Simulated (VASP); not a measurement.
An input for the unnamed code (written as the equivalent of a VASP run, and not itself run):

Unnamed-code input:
```yaml
crystal:
  lattice:
    - [0.0000000, 2.7312385, 2.7312385]
    - [2.7312385, 0.0000000, 2.7312385]
    - [2.7312385, 2.7312385, 0.0000000]
  atoms:
    - { symbol: Ce, position: [0.0000000, 0.0000000, 0.0000000] }
    - { symbol: O, position: [0.2500000, 0.2500000, 0.2500000] }
    - { symbol: O, position: [0.7500000, 0.7500000, 0.7500000] }
kpoints:
  mp_grid: { grid: [6, 6, 6] }
hamiltonian:
  xc: pbe
  pseudopotentials: { kind: paw }
magnetization: { noncollinear: true, spin_orbit: true }
scf:
  occupations: { method: gaussian, width: 0.05 }
  max_iter: 100
output: { forces: true, stress: true, eigenvalues: true }
```

Question: Translate this input to VASP (INCAR, KPOINTS, POSCAR, choice of POTCAR).

Answer: This is not unique; one that fits is 
File POSCAR:
```
CeO2
3.8625540
  0.0000000000   0.7071068673   0.7071068673
  0.7071068673   0.0000000000   0.7071068673
  0.7071068673   0.7071068673   0.0000000000
Ce O
1 2
Cart
  0.0000000000   0.0000000000   0.0000000000
  0.3535534337   0.3535534337   0.3535534337
  1.0606603010   1.0606603010   1.0606603010
```

### KPOINTS
```
Automatic mesh
0
Gamma
6 6 6
0 0 0
```

INCAR:
```
SYSTEM = CeO2
PREC = Accurate
ENCUT = 500
EDIFF = 1E-6
NELM = 100
ALGO = Normal
LREAL = .FALSE.
LASPH = .TRUE.
ISMEAR = 0
SIGMA = 0.05
GGA = PE
LMAXMIX = 6
LWAVE = .TRUE.
LCHARG = .FALSE.
LSORBIT = .TRUE.
MAGMOM = 0 0 0 0 0 0 0 0 0
GGA_COMPAT = .FALSE.
```

POTCAR, in this order: Ce O (PBE.64 set). Program: vasp_ncl.

The two are equivalent in intent, not identical: each code has its own PAW files, so the cut-off isn't converted (ENCUT is set for VASP's; basis.ecutwfc is left out, and the unnamed code then takes the one that its files recommend); the unnamed code stops its SCF on the density residual and VASP on the energy change (EDIFF).

The structure comes from a computed database's CeO2 entry (Fm-3m); how it stands against other phases isn't given here. It was relaxed first.
